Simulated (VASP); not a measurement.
Consider the following.

```
SnSe2
1.0
    1.93632    -3.35380     0.00000
    1.93632     3.35380     0.00000
    0.00000     0.00000     6.89552
Sn Se
1 2
Direct
  0.00000   0.00000   0.00000
  0.33333   0.66667   0.23132
  0.66667   0.33333   0.76868
```

Calculation: PBE GGA, VASP's PBE PAW potentials (set 64) (plane waves; VASP). Settings: 480 eV cut-off, 10×10×6 Γ-centred mesh, Gaussian smearing of 0.050 eV, potentials Sn_d Se.

Without a dispersion term in the relaxation, distances and binding between the weakly bound layers, chains or molecules are unreliable, and so is what depends on them.

Each row applies one change to this cell, which was relaxed at other settings and keeps the small stress of the first row; at a fixed cut-off the stress holds a Pulay part, so it need not integrate to ΔE exactly. Stress is in GPa, positive when the cell is compressed.

| change | ΔE (meV/atom) | σxx | σyy | σzz | largest shear component, with its sign (GPa) | largest force (eV/Å) |
|---|---|---|---|---|---|---|
| none | 0.0 | 0.04 | 0.04 | 0.06 | 0.00 | 0.004 |
| shear strain γ_xy = +0.5 % | 0.1 | 0.04 | 0.04 | 0.06 | -0.16 | 0.005 |
| shear strain γ_xy = -1.0 % with the ions relaxed | 0.3 | 0.03 | 0.04 | 0.05 | 0.32 | 0.005 |
| shear strain γ_xy = +1.5 % with the ions relaxed | 0.7 | 0.02 | 0.04 | 0.02 | -0.48 | 0.004 |
| shear strain γ_xy = -1.5 % with the ions relaxed | 0.7 | 0.02 | 0.04 | 0.02 | 0.48 | 0.004 |
| shear strain γ_xy = +2.0 % with the ions relaxed | 1.2 | 0.02 | 0.06 | 0.02 | -0.64 | 0.005 |
| shear strain γ_xy = -2.0 % with the ions relaxed | 1.2 | 0.02 | 0.06 | 0.02 | 0.64 | 0.005 |
| shear strain γ_xy = +2.5 % with the ions relaxed | 1.9 | 0.03 | 0.08 | 0.03 | -0.80 | 0.003 |
| shear strain γ_xy = -2.5 % with the ions relaxed | 1.9 | 0.03 | 0.08 | 0.03 | 0.80 | 0.003 |
| shear strain γ_xy = +3.0 % with the ions relaxed | 2.7 | 0.03 | 0.11 | 0.03 | -0.96 | 0.003 |
| shear strain γ_xy = -3.0 % with the ions relaxed | 2.7 | 0.03 | 0.11 | 0.03 | 0.96 | 0.003 |

Failed runs are left out, and for metals the shear rows, which the mesh's noise covers.

The compound is SnSe2 in the 1T layered structure.
